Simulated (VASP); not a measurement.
## H on Cu(111): binding against coverage

Aim: adsorption energy and work function of H on Cu(111) from low coverage to a full layer.

Method: PBE; plane waves and PAW (Cu), in the first sound run; inputs show where later runs differ, in VASP 6.6.1.

## Step 1: Set-up

Symmetry: Fm-3m, No. 225, cubic system. Conventional cell: a = 3.628 Å, b = 3.628 Å, c = 3.628 Å, α = 90.00°, β = 90.00°, γ = 90.00°. Cu has 12 Cu at 2.57 Å nearest.

## Step 2: The bulk reference

The surface energy counts from the bulk crystal, run with the slab's cutoff and functional on a dense mesh.

The input, INCAR:

```
SYSTEM = Cu
PREC = Normal
ENCUT = 330
EDIFF = 1E-06
NELM = 120
ISMEAR = 1
SIGMA = 0.15
LREAL = .FALSE.
ALGO = Fast
GGA = PE
NBANDS = 11
LASPH = .TRUE.
LORBIT = 11
LWAVE = .FALSE.
LCHARG = .FALSE.
KPAR = 8
```

The input, POSCAR:

```
Cu
1.0
    0.0000000000      1.8141710674      1.8141710674
    1.8141710674      0.0000000000      1.8141710674
    1.8141710674      1.8141710674      0.0000000000
Cu
1
Direct
    0.0000000000      0.0000000000      0.0000000000
```

The input, KPOINTS:

```
Automatic mesh
0
Gamma
22 22 22
0 0 0
```

The projector-augmented-wave data sets are Cu (PBE family, release 64).

Launch:

```
$ mpirun -np 8 vasp_std
```

The log of the run:

```text
[banner, memory and clock lines left out]
running    8 mpi-ranks, on    1 nodes
 distrk:  each k-point on    1 cores,    8 groups
 distr:  one band on    1 cores,    1 groups

 POSCAR found type information on POSCAR Cu
 POSCAR found :  1 types and       1 ions
|                                                                             |
|           W    W    AA    RRRRR   N    N  II  N    N   GGGG   !!!           |
|           W    W   A  A   R    R  NN   N  II  NN   N  G    G  !!!           |
|           W    W  A    A  R    R  N N  N  II  N N  N  G       !!!           |
|           W WW W  AAAAAA  RRRRR   N  N N  II  N  N N  G  GGG   !            |
|           WW  WW  A    A  R   R   N   NN  II  N   NN  G    G                |
|           W    W  A    A  R    R  N    N  II  N    N   GGGG   !!!           |
|                                                                             |
|     For optimal performance we recommend to set                             |
|       NCORE = 2 up to number-of-cores-per-socket                            |
|     NCORE specifies how many cores store one orbital (NPAR=cpu/NCORE).      |
|     This setting can greatly improve the performance of VASP for DFT.       |
|     The default, NCORE=1 might be grossly inefficient on modern             |
|     multi-core architectures or massively parallel machines. Do your        |
|     Unfortunately you need to use the default for GW and RPA                |
|     calculations (for HF NCORE is supported but not extensively tested      |
|     yet).                                                                   |
|                                                                             |

 LDA part: xc-table for (Slater+PW92), standard interpolation
 POSCAR, INCAR and KPOINTS ok, starting setup
 FFT: planning ... GRIDC
 FFT: planning ... GRID_SOFT
 FFT: planning ... GRID
 WAVECAR not read
 entering main loop
       N       E                     dE             d eps       ncg     rms          rms(c)
DAV:   1     0.322640366263E+02    0.32264E+02   -0.42131E+03  7908   0.121E+03
DAV:   2    -0.395302929962E+01   -0.36217E+02   -0.33526E+02  7377   0.168E+02
DAV:   3    -0.462434189614E+01   -0.67131E+00   -0.66929E+00  8255   0.291E+01
DAV:   4    -0.462831966673E+01   -0.39778E-02   -0.39774E-02  8021   0.193E+00
DAV:   5    -0.462836081064E+01   -0.41144E-04   -0.41143E-04  8193   0.202E-01    0.763E+00
RMM:   6    -0.409038887645E+01    0.53797E+00   -0.38015E+00  8844   0.382E+01    0.443E+00
RMM:   7    -0.374815744889E+01    0.34223E+00   -0.61348E-01  8776   0.151E+01    0.999E-01
RMM:   8    -0.373728561107E+01    0.10872E-01   -0.13854E-02  8967   0.124E+00    0.288E-01
RMM:   9    -0.373582381888E+01    0.14618E-02   -0.36716E-03  9190   0.120E+00    0.227E-02
RMM:  10    -0.373588344819E+01   -0.59629E-04   -0.49523E-04  9244   0.280E-01    0.127E-02
RMM:  11    -0.373589073784E+01   -0.72897E-05   -0.66156E-05  9540   0.115E-01    0.160E-02
RMM:  12    -0.373589100302E+01   -0.26517E-06   -0.20154E-05  9567   0.650E-02    0.395E-03
RMM:  13    -0.373589154976E+01   -0.54675E-06   -0.43904E-06  7107   0.209E-02
   1 F= -.37358915E+01 E0= -.37359547E+01  d E =0.189543E-03
```

Wall time 5.4 s (8 MPI ranks of AMD EPYC 7R13 (Zen 3), shared host); peak memory 0.73 GiB.

The logs omit lines about the potential files and the build; timing stands in the text.

OUTCAR, selected parts (step 2):

```text
ion  position               nearest neighbor table
   1  0.000  0.000  0.000-

  LATTYP: Found a face centered cubic cell.
 ALAT       =     3.6283421348

 Subroutine GETGRP returns: Found 48 space group operations
 (whereof 48 operations were pure point group operations)

The static configuration has the point symmetry O_h .

 Found    328 irreducible k-points:

   k-points           NKPTS =    328   k-points in BZ     NKDIM =    328   number of bands    NBANDS=     11

   dimension x,y,z NGX =    12 NGY =   12 NGZ =   12
   dimension x,y,z NGXF=    24 NGYF=   24 NGZF=   24

   ENCUT  =  330.0 eV  24.25 Ry    4.92 a.u.   3.80  3.80  3.80*2*pi/ulx,y,z

   NELECT =      11.0000    total number of electrons

 k-points in reciprocal lattice and weights: Automatic mesh
   0.00000000  0.00000000  0.00000000       0.000
   0.04545455  0.00000000  0.00000000       0.001
   0.09090909  0.00000000  0.00000000       0.001
   0.13636364  0.00000000  0.00000000       0.001
   0.18181818  0.00000000  0.00000000       0.001
   0.22727273  0.00000000  0.00000000       0.001
   0.27272727  0.00000000  0.00000000       0.001
   0.31818182  0.00000000  0.00000000       0.001
   0.36363636  0.00000000  0.00000000       0.001
[...]
-0.27272727  0.45454545  0.22727273       0.002
  -0.27272727  0.50000000  0.22727273       0.001

 average (electrostatic) potential at core
       1 -63.8057

 E-fermi :   7.4371

 k-point     1 :       0.0000    0.0000    0.0000
  band No.  band energies     occupation
    ...
      2       4.4618      2.00000
      3       4.4618      2.00000
      4       4.4618      2.00000
      5       5.2699      2.00000
      6       5.2699      2.00000
      7      29.9559      0.00000
      8      32.5094      0.00000
      9      32.5094      0.00000
     10      32.5094      0.00000
     11      34.9948      0.00000

 k-point     2 :       0.0455    0.0000    0.0000
  band No.  band energies     occupation
    ...
      2       4.4459      2.00000
      3       4.4760      2.00000
      4       4.4760      2.00000
      5       5.2641      2.00000
      6       5.2641      2.00000
      7      29.5571      0.00000
      8      31.4156      0.00000
      9      32.2506      0.00000
     10      32.2507      0.00000
     11      35.3613      0.00000

 k-point     3 :       0.0909    0.0000    0.0000
  band No.  band energies     occupation
    ...
      2       4.4012      2.00000
      3       4.5150      2.00000
      4       4.5150      2.00000
      5       5.2504      2.00000
      6       5.2504      2.00000
      7      27.8469      0.00000
      8      30.7294      0.00000
      9      31.7247      0.00000
     10      31.7248      0.00000
     11      36.1919      0.00000

  Total        0.0706079      0.0706079      0.0706079     -0.0000000     -0.0000000     -0.0000000
  in kB        9.4732513      9.4732513      9.4732513     -0.0000000     -0.0000000     -0.0000000
  external PRESSURE =       9.4732513 kB  Pullay stress =       0.0000000 kB

  energy-cutoff  :      330.00
  volume of cell :       11.94
      direct lattice vectors                 reciprocal lattice vectors
     0.000000000  1.814171067  1.814171067    -0.275607967  0.275607967  0.275607967
     1.814171067  0.000000000  1.814171067     0.275607967 -0.275607967  0.275607967
     1.814171067  1.814171067  0.000000000     0.275607967  0.275607967 -0.275607967

 POSITION                                       TOTAL-FORCE (eV/Angst)
 -----------------------------------------------------------------------------------
      0.00000      0.00000      0.00000        -0.000000      0.000000      0.000000
 -----------------------------------------------------------------------------------
    total drift:                               -0.000000     -0.000000     -0.000000

  FREE ENERGIE OF THE ION-ELECTRON SYSTEM (eV)
  ---------------------------------------------------
  free  energy   TOTEN  =        -3.7358915498 eV

  energy  without entropy=       -3.7360810929  energy(sigma->0) =       -3.73595473

 total charge
# of ion       s       p       d       tot
------------------------------------------
    1        0.444   0.374   9.169   9.987

[... 3 further parts left out ...]
```

This run has no spin polarisation. Its electron count is odd, so without a moment it is a metal by construction.

Numbers from this step:

| Property | Result |
| --- | --- |
| electronic cycles | 13 |
| electrons | 11 |
| free energy (TOTEN) | -3.736 eV |
| energy at zero smearing | -3.736 eV |
| Fermi energy | 7.437 eV |
| metallic | yes |

Energy at zero smearing: -3.73595 eV.

## Step 3: Relaxing the atoms

This step: PBE; plane waves and PAW (H) (VASP 6.6.1).

System of this step: H2. The cell holds 2 atoms: 2 H. Cell: a = 11.000 Å, b = 11.500 Å, c = 13.000 Å, α = 90.0°, β = 90.0°, γ = 90.0°. Vacuum lies along a, b and c.

The reference for H is the H2 molecule, relaxed in a box at the cutoff of the large cell.

The input, INCAR:

```
SYSTEM = H
PREC = Normal
ENCUT = 330
EDIFF = 1E-05
NELM = 120
ISMEAR = 0
SIGMA = 0.01
LREAL = .FALSE.
ALGO = Fast
GGA = PE
NBANDS = 7
LORBIT = 11
LWAVE = .FALSE.
LCHARG = .FALSE.
NCORE = 8
IBRION = 2
NSW = 20
ISIF = 2
EDIFFG = -0.03
POTIM = 0.4
MAXMIX = 40
ISYM = 0
```

The input, POSCAR:

```
H
1.0
   11.0000000000      0.0000000000      0.0000000000
    0.0000000000     11.5000000000      0.0000000000
    0.0000000000      0.0000000000     13.0000000000
H
2
Direct
    0.5000000000      0.5000000000      0.4715384600
    0.5000000000      0.5000000000      0.5284615400
```

The input, KPOINTS:

```
Automatic mesh
0
Gamma
1 1 1
0 0 0
```

Potentials, in the order of the species: H (PBE family, release 64).

Launch:

```
$ mpirun -np 8 vasp_gam
```

The log of the run:

```text
[banner, memory and clock lines left out]
running    8 mpi-ranks, on    1 nodes
 distrk:  each k-point on    8 cores,    1 groups
 distr:  one band on    8 cores,    1 groups

 POSCAR found type information on POSCAR H
 POSCAR found :  1 types and       2 ions
 [... a notice as in an earlier step ...]

 LDA part: xc-table for (Slater+PW92), standard interpolation
 POSCAR, INCAR and KPOINTS ok, starting setup
 FFT: planning ... GRIDC
 FFT: planning ... GRID_SOFT
 FFT: planning ... GRID
 WAVECAR not read
 entering main loop
       N       E                     dE             d eps       ncg     rms          rms(c)
DAV:   1     0.510898705432E+01    0.51090E+01   -0.40906E+02    14   0.104E+02
DAV:   2    -0.701137948464E+01   -0.12120E+02   -0.12120E+02    21   0.293E+01
DAV:   3    -0.742670484338E+01   -0.41533E+00   -0.41533E+00    21   0.102E+01
DAV:   4    -0.742711853558E+01   -0.41369E-03   -0.41369E-03    14   0.424E-01
DAV:   5    -0.742712022263E+01   -0.16870E-05   -0.16870E-05    14   0.280E-02    0.454E+00
RMM:   6    -0.697713300492E+01    0.44999E+00   -0.15610E-01    14   0.144E+00    0.253E+00
RMM:   7    -0.672972233279E+01    0.24741E+00   -0.47208E-01    14   0.264E+00    0.346E-01
RMM:   8    -0.673745620320E+01   -0.77339E-02   -0.15538E-02    14   0.597E-01    0.364E-01
RMM:   9    -0.673054843652E+01    0.69078E-02   -0.78749E-03    14   0.381E-01    0.729E-02
RMM:  10    -0.673401103704E+01   -0.34626E-02   -0.41195E-03    14   0.255E-01    0.642E-02
RMM:  11    -0.673426253846E+01   -0.25150E-03   -0.28686E-04    14   0.859E-02    0.482E-02
RMM:  12    -0.673577532228E+01   -0.15128E-02   -0.56764E-04    14   0.847E-02    0.301E-02
RMM:  13    -0.673589670587E+01   -0.12138E-03   -0.19602E-05    14   0.180E-02    0.840E-03
RMM:  14    -0.673614019512E+01   -0.24349E-03   -0.31199E-05    14   0.205E-02    0.103E-02
RMM:  15    -0.673615540305E+01   -0.15208E-04   -0.35168E-06    13   0.681E-03    0.817E-04
RMM:  16    -0.673620013522E+01   -0.44732E-04   -0.19829E-06    13   0.530E-03    0.297E-03
RMM:  17    -0.673620317014E+01   -0.30349E-05   -0.21185E-07    13   0.178E-03
   1 F= -.67362032E+01 E0= -.67362032E+01  d E =-.673620E+01
 curvature:   0.00 expect dE= 0.000E+00 dE for cont linesearch  0.000E+00
 trial: gam= 0.00000 g(F)=  0.116E-01 g(S)=  0.000E+00 ort = 0.000E+00 (trialstep = 0.100E+01)
 search vector abs. value=  0.116E-01
 bond charge predicted
       N       E                     dE             d eps       ncg     rms          rms(c)
DAV:   1    -0.673395937098E+01    0.22408E-02   -0.26523E-01    14   0.275E+00    0.249E-01
RMM:   2    -0.673297717953E+01    0.98219E-03   -0.69384E-04    14   0.150E-01    0.161E-01
RMM:   3    -0.673264096276E+01    0.33622E-03   -0.22932E-03    14   0.169E-01    0.770E-03
RMM:   4    -0.673267743975E+01   -0.36477E-04   -0.11985E-04    14   0.546E-02    0.168E-03
RMM:   5    -0.673269586541E+01   -0.18426E-04   -0.14038E-05    14   0.194E-02    0.196E-03
RMM:   6    -0.673270537099E+01   -0.95056E-05   -0.24662E-06    13   0.729E-03
   2 F= -.67327054E+01 E0= -.67327054E+01  d E =0.349780E-02
 trial-energy change:    0.003498  1 .order    0.003003   -0.011569    0.017575
 step:   0.3731(harm=  0.3970)  dis= 0.00558  next Energy=    -6.738336 (dE=-0.213E-02)
 bond charge predicted
       N       E                     dE             d eps       ncg     rms          rms(c)
DAV:   1    -0.673882767137E+01   -0.61318E-02   -0.10320E-01    14   0.170E+00    0.155E-01
RMM:   2    -0.673833513724E+01    0.49253E-03   -0.13882E-03    14   0.141E-01    0.445E-03
RMM:   3    -0.673834680713E+01   -0.11670E-04   -0.54270E-05    14   0.353E-02    0.202E-03
RMM:   4    -0.673834739919E+01   -0.59205E-06   -0.49908E-06    13   0.113E-02
   3 F= -.67383474E+01 E0= -.67383474E+01  d E =-.214423E-02
 curvature:  -0.20 expect dE=-0.846E-08 dE for cont linesearch -0.846E-08
 trial: gam= 0.00000 g(F)=  0.427E-07 g(S)=  0.000E+00 ort =-0.222E-04 (trialstep = 0.875E+00)
 search vector abs. value=  0.428E-07
 reached required accuracy - stopping structural energy minimisation
```

Elapsed: 5.6 s, on 8 MPI ranks; peak memory 0.99 GiB; 38 s of CPU time.

From OUTCAR (step 3):

```text
 Found      1 irreducible k-points:

   k-points           NKPTS =      1   k-points in BZ     NKDIM =      1   number of bands    NBANDS=      7

   dimension x,y,z NGX =    50 NGY =   54 NGZ =   60
   dimension x,y,z NGXF=   100 NGYF=  108 NGZF=  120

   ENCUT  =  330.0 eV  24.25 Ry    4.92 a.u.  16.29 17.03 19.26*2*pi/ulx,y,z

   NELECT =       2.0000    total number of electrons

 E-fermi : -10.2306

 k-point     1 :       0.0000    0.0000    0.0000
  band No.  band energies     occupation
      1     -10.2976      2.00000
      2      -0.1348      0.00000
      3       0.2249      0.00000
      4       0.7703      0.00000
      5       0.7727      0.00000
      6       0.8424      0.00000
    ...

  Total       -0.2461400     -0.2549400     -0.2932015      0.0000000      0.0000000      0.0000000
  in kB       -0.2398053     -0.2483789     -0.2856557      0.0000000      0.0000000      0.0000000
  external PRESSURE =      -0.2579467 kB  Pullay stress =       0.0000000 kB

  energy-cutoff  :      330.00
  volume of cell :     1644.50
      direct lattice vectors                 reciprocal lattice vectors
    11.000000000  0.000000000  0.000000000     0.090909091  0.000000000  0.000000000
     0.000000000 11.500000000  0.000000000     0.000000000  0.086956522  0.000000000
     0.000000000  0.000000000 13.000000000     0.000000000  0.000000000  0.076923077

 POSITION                                       TOTAL-FORCE (eV/Angst)
 -----------------------------------------------------------------------------------
      5.50000      5.75000      6.12442         0.000000     -0.000000      0.000744
      5.50000      5.75000      6.87558        -0.000000      0.000000     -0.000744
 -----------------------------------------------------------------------------------
    total drift:                                0.000000     -0.000000      0.000002

  FREE ENERGIE OF THE ION-ELECTRON SYSTEM (eV)
  ---------------------------------------------------
  free  energy   TOTEN  =        -6.7383473992 eV

  energy  without entropy=       -6.7383473992  energy(sigma->0) =       -6.73834740

 reached required accuracy - stopping structural energy minimisation

 total charge
# of ion       s       p       d       tot
------------------------------------------
    1        0.611   0.027   0.000   0.638
    2        0.611   0.027   0.000   0.638
--------------------------------------------------
tot          1.223   0.054   0.000   1.276

[... 3 further parts left out ...]
```

Step by step:

| step | energy less that of the first step (eV) | largest force (eV/Å) |
| --- | --- | --- |
| 1 | 0.0000 | 0.3871 |
| 2 | 0.0035 | 0.5881 |
| 3 | -0.0021 | 0.0007 |

Final coordinates:

```cif
data_structure
_symmetry_space_group_name_H-M 'P 1'
_symmetry_Int_Tables_number 1
_cell_length_a 11.0000
_cell_length_b 11.5000
_cell_length_c 13.0000
_cell_angle_alpha 90.000
_cell_angle_beta 90.000
_cell_angle_gamma 90.000
_cell_volume 1644.50
loop_
_atom_site_label
_atom_site_type_symbol
_atom_site_fract_x
_atom_site_fract_y
_atom_site_fract_z
_atom_site_occupancy
H1 H 0.50000 0.50000 0.47111 1
H2 H 0.50000 0.50000 0.52889 1
```

This step gave:

* electronic cycles: 27
* electrons: 2
* free energy (TOTEN): -6.738 eV
* gap between the highest filled and lowest empty level: 10.16 eV

The run ended after 3 ionic steps, 0.002 eV below its first step, once the forces on the free atoms met EDIFFG = -0.03.

Energy at zero smearing: -6.73835 eV.

(Continued in part 2 of 9.)

[Lines on the potential files, build, host, timing and source positions are cut from VASP's logs without a mark.]

[Logs are printed without paths, hosts, clocks, repeated set-up lines and the standing remarks that a program may print on its own settings, such as how far it seeks lower states.]

[Hosts, paths, dates, database ids (printed as entryN), source tags and the programs' standing remarks are cut or masked in the printed files.]

[Runs that stopped without an error message from VASP are left out.]

[In band tables of VASP the shares of atoms and orbitals are scaled to a sum of 1 inside the atoms' spheres.]
